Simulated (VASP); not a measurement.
# RPA total energies of MgO

Wanted: where the RPA puts the energy minimum of MgO. The scan starts from a database cell, scaled to the smallest volume of the series. The cell is of the rock-salt type, one of the forms listed for this formula. The start is a computed cell from the Materials Project.

Main program and level: VASP 6.6.1; LDA; plane waves and PAW (Mg_GW, O_GW), in the first sound run; inputs show where later runs differ.

### 1. The starting structure

The structure is cubic, space group Fm-3m (No. 225). Conventional cell: a = 4.079 Å, b = 4.079 Å, c = 4.079 Å, α = 90.00°, β = 90.00°, γ = 90.00°. Nearest to Mg lie 6 O at 2.04 Å. O has 6 Mg at 2.04 Å nearest. Farther neighbours and most contacts between anions are not listed.

Coordinates:

```
Mg O
1.0
     0.00000    2.03952    2.03952
     2.03952    0.00000    2.03952
     2.03952    2.03952    0.00000
Mg O
1 1
Direct
  0.00000 0.00000 0.00000
  0.50000 0.50000 0.50000
```

### 2. Orbitals, volume ratio 0.92

RPA gives no stress here, so the energy is scanned over volumes, at one cutoff and mesh. Volumes are given as ratios to a reference cell, and this first cell is that cell scaled to 0.92. Each point starts from LDA orbitals, tightly converged.

File INCAR:

```
SYSTEM = MgO
PREC = Accurate
ENCUT = 560
EDIFF = 1E-08
NELM = 100
ISMEAR = 0
SIGMA = 0.05
LREAL = .FALSE.
ALGO = Normal
GGA = CA
NBANDS = 10
LORBIT = 11
LWAVE = .TRUE.
LCHARG = .FALSE.
KPAR = 4
```

File POSCAR:

```
MgO
1.0
    0.0000000000      2.0395201231      2.0395201231
    2.0395201231      0.0000000000      2.0395201231
    2.0395201231      2.0395201231      0.0000000000
Mg O
1 1
Direct
    0.0000000000      0.0000000000      0.0000000000
    0.5000000000      0.5000000000      0.5000000000
```

File KPOINTS:

```
Automatic mesh
0
Gamma
7 7 7
0 0 0
```

The projector-augmented-wave data sets are Mg_GW and O_GW (LDA family, release 64).

Launch:

```console
> mpirun -np 4 vasp_std
```

The program printed:

```text
[banner, memory and clock lines left out]
running    4 mpi-ranks, on    1 nodes
 distrk:  each k-point on    1 cores,    4 groups
 distr:  one band on    1 cores,    1 groups

 POSCAR found type information on POSCAR MgO
 POSCAR found :  2 types and       2 ions
 LDA part: xc-table for (Slater(with rela. corr.)+CA(PZ))
 , standard interpolation
 POSCAR, INCAR and KPOINTS ok, starting setup
 FFT: planning ... GRIDC
 FFT: planning ... GRID_SOFT
 FFT: planning ... GRID
 WAVECAR not read
 entering main loop
       N       E                     dE             d eps       ncg     rms          rms(c)
DAV:   1     0.399095797728E+02    0.39910E+02   -0.54404E+03   464   0.820E+02
DAV:   2    -0.129310381500E+02   -0.52841E+02   -0.45937E+02   428   0.242E+02
DAV:   3    -0.148880006575E+02   -0.19570E+01   -0.19518E+01   554   0.450E+01
DAV:   4    -0.148991484763E+02   -0.11148E-01   -0.11146E-01   494   0.315E+00
DAV:   5    -0.148992909651E+02   -0.14249E-03   -0.14249E-03   530   0.354E-01    0.709E+00
DAV:   6    -0.133571146081E+02    0.15422E+01   -0.84363E+00   576   0.320E+01    0.219E+00
DAV:   7    -0.133142205509E+02    0.42894E-01   -0.37484E-02   464   0.316E+00    0.128E+00
DAV:   8    -0.132891753874E+02    0.25045E-01   -0.24443E-02   440   0.310E+00    0.136E-01
DAV:   9    -0.132890510078E+02    0.12438E-03   -0.50070E-04   538   0.341E-01    0.538E-02
DAV:  10    -0.132890435469E+02    0.74608E-05   -0.17469E-05   448   0.365E-02    0.489E-03
DAV:  11    -0.132890429854E+02    0.56155E-06   -0.26854E-06   614   0.177E-02    0.124E-03
DAV:  12    -0.132890429755E+02    0.99265E-08   -0.51522E-08   452   0.171E-03
   1 F= -.13289043E+02 E0= -.13289043E+02  d E =-.917202E-19
 writing wavefunctions
```

Elapsed: 2.2 s, on 4 MPI ranks of Intel Xeon Platinum 8375C at 2.90GHz (Ice Lake), shared host; peak memory 0.46 GiB.

Lines that name or quote the potential files are left out of all logs, and their timing lines are given in words.

From OUTCAR (step 2):

```text
ion  position               nearest neighbor table
   1  0.000  0.000  0.000-   2 2.04   2 2.04   2 2.04   2 2.04   2 2.04   2 2.04
   2  0.500  0.500  0.500-   1 2.04   1 2.04   1 2.04   1 2.04   1 2.04   1 2.04

  LATTYP: Found a face centered cubic cell.
 ALAT       =     4.0790402462

 Subroutine GETGRP returns: Found 48 space group operations
 (whereof 48 operations were pure point group operations)

The static configuration has the point symmetry O_h .

 Found     20 irreducible k-points:

   k-points           NKPTS =     20   k-points in BZ     NKDIM =     20   number of bands    NBANDS=     10

   dimension x,y,z NGX =    24 NGY =   24 NGZ =   24
   dimension x,y,z NGXF=    48 NGYF=   48 NGZF=   48

   ENCUT  =  560.0 eV  41.16 Ry    6.42 a.u.   5.57  5.57  5.57*2*pi/ulx,y,z

   NELECT =       8.0000    total number of electrons

 k-points in reciprocal lattice and weights: Automatic mesh
   0.00000000  0.00000000  0.00000000       0.003
   0.14285714  0.00000000  0.00000000       0.023
   0.28571429  0.00000000  0.00000000       0.023
   0.42857143  0.00000000  0.00000000       0.023
   0.14285714  0.14285714  0.00000000       0.017
   0.28571429  0.14285714  0.00000000       0.070
   0.42857143  0.14285714  0.00000000       0.070
  -0.42857143  0.14285714  0.00000000       0.070
  -0.28571429  0.14285714  0.00000000       0.070
[...]
-0.42857143  0.42857143  0.14285714       0.070
  -0.28571429  0.42857143  0.14285714       0.070

 average (electrostatic) potential at core
       1 -34.0796       2 -70.0320

 E-fermi :   3.9424

 k-point     1 :       0.0000    0.0000    0.0000
  band No.  band energies     occupation
      1     -13.8973      2.00000
      2       3.6444      2.00000
      3       3.6444      2.00000
      4       3.6444      2.00000
      5       9.3011      0.00000
      6      19.6996      0.00000
      7      19.6996      0.00000
      8      19.6996      0.00000
      9      23.9881      0.00000
    ...

 k-point     2 :       0.1429    0.0000    0.0000
  band No.  band energies     occupation
      1     -13.6395      2.00000
      2       2.3913      2.00000
      3       3.4846      2.00000
      4       3.4846      2.00000
      5      10.4005      0.00000
      6      17.7309      0.00000
      7      20.2231      0.00000
      8      20.2231      0.00000
      9      24.7196      0.00000
    ...

 k-point     3 :       0.2857    0.0000    0.0000
  band No.  band energies     occupation
      1     -12.9925      2.00000
      2       0.2364      2.00000
      3       3.1472      2.00000
      4       3.1472      2.00000
      5      11.7777      0.00000
      6      16.5208      0.00000
      7      20.8320      0.00000
      8      20.8320      0.00000
      9      24.7305      0.00000
    ...

  Total        1.1447971      1.1447971      1.1447971     -0.0000000      0.0000000      0.0000000
  in kB      108.0998614    108.0998614    108.0998614     -0.0000000      0.0000000      0.0000000
  external PRESSURE =     108.0998614 kB  Pullay stress =       0.0000000 kB

  energy-cutoff  :      560.00
  volume of cell :       16.97
      direct lattice vectors                 reciprocal lattice vectors
     0.000000000  2.039520123  2.039520123    -0.245155708  0.245155708  0.245155708
     2.039520123  0.000000000  2.039520123     0.245155708 -0.245155708  0.245155708
     2.039520123  2.039520123  0.000000000     0.245155708  0.245155708 -0.245155708

 POSITION                                       TOTAL-FORCE (eV/Angst)
 -----------------------------------------------------------------------------------
      0.00000      0.00000      0.00000        -0.000000     -0.000000     -0.000000
      2.03952      2.03952      2.03952         0.000000      0.000000      0.000000
 -----------------------------------------------------------------------------------
    total drift:                               -0.000000     -0.000000      0.000000

  FREE ENERGIE OF THE ION-ELECTRON SYSTEM (eV)
  ---------------------------------------------------
  free  energy   TOTEN  =       -13.2890429755 eV

  energy  without entropy=      -13.2890429755  energy(sigma->0) =      -13.28904298

 total charge
# of ion       s       p       d       tot
------------------------------------------
    1        0.166   0.221   0.101   0.488
    2        1.499   3.540   0.000   5.039
--------------------------------------------------
tot          1.665   3.762   0.101   5.528

[... 3 further parts left out ...]
```

The gap is read on the k-mesh alone, so it is an upper bound where the band edges lie off the mesh.

A gap read on the k-mesh alone can miss the band edges.

This step gave:

| Quantity | Value |
| --- | --- |
| free energy (TOTEN) | -13.29 eV |
| Fermi energy | 3.942 eV |
| pressure | 10.81 GPa |
| gap on the k-mesh | 5.657 eV |
| least direct gap on the k-mesh | 5.657 eV |

### 3. Exact exchange, volume ratio 0.92

This step: Hartree-Fock energy on LDA orbitals; plane waves and PAW (Mg_GW, O_GW) (VASP 6.6.1).

The Hartree-Fock energy is evaluated once on these orbitals (ALGO = Eigenval, NELM = 1), without letting them relax. It uses the mesh of the correlation step, and the total energy is their sum.

File INCAR:

```
SYSTEM = MgO
PREC = Accurate
ENCUT = 560
ISMEAR = 0
SIGMA = 0.05
LREAL = .FALSE.
GGA = CA
NBANDS = 10
ALGO = Eigenval
NELM = 1
LHFCALC = .TRUE.
AEXX = 1
ALDAC = 0
AGGAC = 0
PRECFOCK = Normal
LWAVE = .FALSE.
LCHARG = .FALSE.
```

POSCAR is that of step 2.

KPOINTS is that of step 2.

The WAVECAR or CHGCAR of an earlier step is read.

Launch:

```console
> mpirun -np 4 vasp_std
```

The program printed:

```text
[banner, memory and clock lines left out]
running    4 mpi-ranks, on    1 nodes
 distrk:  each k-point on    4 cores,    1 groups
 distr:  one band on    1 cores,    4 groups

 POSCAR found type information on POSCAR MgO
 POSCAR found :  2 types and       2 ions
 LDA part: xc-table for (Slater(with rela. corr.)+CA(PZ))
 , standard interpolation
|                                                                             |
|           W    W    AA    RRRRR   N    N  II  N    N   GGGG   !!!           |
|           W    W   A  A   R    R  NN   N  II  NN   N  G    G  !!!           |
|           W    W  A    A  R    R  N N  N  II  N N  N  G       !!!           |
|           W WW W  AAAAAA  RRRRR   N  N N  II  N  N N  G  GGG   !            |
|           WW  WW  A    A  R   R   N   NN  II  N   NN  G    G                |
|           W    W  A    A  R    R  N    N  II  N    N   GGGG   !!!           |
|                                                                             |
|     The number of bands has been changed from the values supplied in        |
|     The orbitals not found in the WAVECAR file will be initialized with     |
|     random numbers, which is usually adequate. For correlated               |
|     calculations, however, you should redo the groundstate calculation.     |
|     I found NBANDS = 10. Now, NBANDS = 12.                                  |
|                                                                             |

 found WAVECAR, reading the header
  number of bands has changed, file:    10 present:    12
  trying to continue reading WAVECAR, but it might fail
 POSCAR, INCAR and KPOINTS ok, starting setup
 FFT: planning ... GRIDC
 FFT: planning ... GRID_SOFT
 FFT: planning ... GRID
 reading WAVECAR
 random initialization beyond band           10
 the WAVECAR file was read successfully
 initial charge from wavefunction
 entering main loop
       N       E                     dE             d eps       ncg     rms          rms(c)
EIG:   1    -0.210273125659E+02   -0.21027E+02    0.00000E+00     0   0.000E+00
   1 F= -.21027313E+02 E0= -.21027313E+02  d E =-.136161E-13
```

The job ended after 37 s (4 MPI ranks; peak memory 0.46 GiB).

From OUTCAR (step 3):

```text
The static configuration has the point symmetry O_h .

 Found     20 irreducible k-points:

   k-points           NKPTS =     20   k-points in BZ     NKDIM =    343   number of bands    NBANDS=     12

   NELECT =       8.0000    total number of electrons

  exchange ACFDT corr.  =        -0.00000000  see jH, gK, PRB 81, 115126

 E-fermi :   3.8874

 k-point     1 :       0.0000    0.0000    0.0000
  band No.  band energies     occupation
      1     -25.7929      2.00000
      2      -1.7730      2.00000
      3      -1.7730      2.00000
      4      -1.7730      2.00000
      5      14.6379      0.00000
      6      26.4565      0.00000
      7      26.4565      0.00000
      8      26.4565      0.00000
      9      31.0482      0.00000
    ...

 k-point     2 :       0.1429    0.0000    0.0000
  band No.  band energies     occupation
      1     -25.5048      2.00000
      2      -3.1300      2.00000
      3      -1.9819      2.00000
      4      -1.9819      2.00000
      5      15.8709      0.00000
      6      24.3794      0.00000
      7      27.0955      0.00000
      8      27.0955      0.00000
      9      32.2048      0.00000
    ...

 POSITION                                       TOTAL-FORCE (eV/Angst)
 -----------------------------------------------------------------------------------
      0.00000      0.00000      0.00000         0.000000      0.000000     -0.000000
      2.03952      2.03952      2.03952        -0.000000     -0.000000      0.000000
 -----------------------------------------------------------------------------------
    total drift:                               -0.000000     -0.000000      0.000000

  FREE ENERGIE OF THE ION-ELECTRON SYSTEM (eV)
  ---------------------------------------------------
  free  energy   TOTEN  =       -21.0273125659 eV

  energy  without entropy=      -21.0273125659  energy(sigma->0) =      -21.02731257

[... 7 parts as in an earlier step ...]

[... 5 further parts left out ...]
```

This step gave:

```
free energy (TOTEN) : -21.03 eV
```

The Hartree-Fock energy on these orbitals is -10.5137 eV an atom.

### 4. Empty bands, volume ratio 0.92

This step: LDA; plane waves and PAW (Mg_GW, O_GW) (VASP 6.6.1).

ALGO = Exact makes the empty bands from the converged ground state in one step. LOPTICS writes the k-derivatives of the orbitals (WAVEDER), which give the long-wavelength limit of the screening.

File INCAR:

```
SYSTEM = MgO
PREC = Accurate
ENCUT = 560
ISMEAR = 0
SIGMA = 0.05
LREAL = .FALSE.
GGA = CA
NBANDS = 528
ALGO = Exact
NELM = 1
LWAVE = .TRUE.
LCHARG = .FALSE.
LOPTICS = .TRUE.
NEDOS = 1000
CSHIFT = 0.1
```

POSCAR is that of step 3.

KPOINTS is that of step 3.

Launch:

```console
> mpirun -np 4 vasp_std
```

The program printed:

```text
[banner, memory and clock lines left out]
running    4 mpi-ranks, on    1 nodes
 distrk:  each k-point on    4 cores,    1 groups
 distr:  one band on    1 cores,    4 groups

 POSCAR found type information on POSCAR MgO
 POSCAR found :  2 types and       2 ions
 LDA part: xc-table for (Slater(with rela. corr.)+CA(PZ))
 , standard interpolation
 found WAVECAR, reading the header
  number of bands has changed, file:    10 present:   528
  trying to continue reading WAVECAR, but it might fail
 POSCAR, INCAR and KPOINTS ok, starting setup
 FFT: planning ... GRIDC
 FFT: planning ... GRID_SOFT
 FFT: planning ... GRID
 reading WAVECAR
 random initialization beyond band           10
 the WAVECAR file was read successfully
 initial charge from wavefunction
 entering main loop
       N       E                     dE             d eps       ncg     rms          rms(c)
DIA:   1    -0.132890429771E+02   -0.13289E+02    0.00000E+00     0   0.000E+00
   1 F= -.13289043E+02 E0= -.13289043E+02  d E =-.374777E-44
 writing wavefunctions
 optical routines
 imaginary and real dielectric function
 recalculating local potential from charge density
 direction            1
 direction            2
 direction            3
```

It took 5.2 s on 4 MPI ranks; peak memory 0.64 GiB.

Parts of OUTCAR (step 4):

```text
The static configuration has the point symmetry O_h .

 Found     20 irreducible k-points:

   k-points           NKPTS =     20   k-points in BZ     NKDIM =     20   number of bands    NBANDS=    528

   NELECT =       8.0000    total number of electrons

 E-fermi :   4.1290

 k-point     1 :       0.0000    0.0000    0.0000
  band No.  band energies     occupation
      1     -13.8974      2.00000
      2       3.6442      2.00000
      3       3.6442      2.00000
      4       3.6442      2.00000
      5       9.3011      0.00000
      6      19.6996      0.00000
      7      19.6996      0.00000
      8      19.6996      0.00000
      9      23.9882      0.00000
    ...

 k-point     2 :       0.1429    0.0000    0.0000
  band No.  band energies     occupation
      1     -13.6396      2.00000
      2       2.3912      2.00000
      3       3.4844      2.00000
      4       3.4844      2.00000
      5      10.4004      0.00000
      6      17.7309      0.00000
      7      20.2232      0.00000
      8      20.2232      0.00000
      9      24.7196      0.00000
    ...

  Total        1.1466906      1.1466906      1.1466906      0.0000000      0.0000000      0.0000000
  in kB      108.2786563    108.2786563    108.2786563      0.0000000      0.0000000      0.0000000
  external PRESSURE =     108.2786563 kB  Pullay stress =       0.0000000 kB

 POSITION                                       TOTAL-FORCE (eV/Angst)
 -----------------------------------------------------------------------------------
      0.00000      0.00000      0.00000        -0.000000      0.000000     -0.000000
      2.03952      2.03952      2.03952         0.000000     -0.000000      0.000000
 -----------------------------------------------------------------------------------
    total drift:                               -0.000000     -0.000000      0.000000

  FREE ENERGIE OF THE ION-ELECTRON SYSTEM (eV)
  ---------------------------------------------------
  free  energy   TOTEN  =       -13.2890429771 eV

  energy  without entropy=      -13.2890429771  energy(sigma->0) =      -13.28904298

 plasma frequency squared (from intraband transitions) (eV^2)
  --------------------------------------------------------------------------------------
       0.000      -0.000       0.000
      -0.000       0.000      -0.000
       0.000      -0.000       0.000

[... 7 parts as in an earlier step ...]

[... 5 further parts left out ...]
```

WAVECAR now holds 528 bands for 8 electrons. Its independent-particle dielectric tensor has xx, yy, zz = 3.2, 3.2, 3.2 on this mesh, which isn't tested for convergence in mesh or bands and lacks local fields.

(Part 1 of 6 ends here.)

[Lines on the potential files, build, host, timing and source positions are cut from VASP's logs without a mark.]

[Logs are printed without paths, hosts, clocks, repeated set-up lines and the standing remarks that a program may print on its own settings, such as how far it seeks lower states.]

[Hosts, paths, dates, database ids (printed as entryN), source tags and the programs' standing remarks are cut or masked in the printed files.]

[Pressures printed for these runs are not shown converged in the cutoff: they can be off by several GPa and have the wrong sign.]
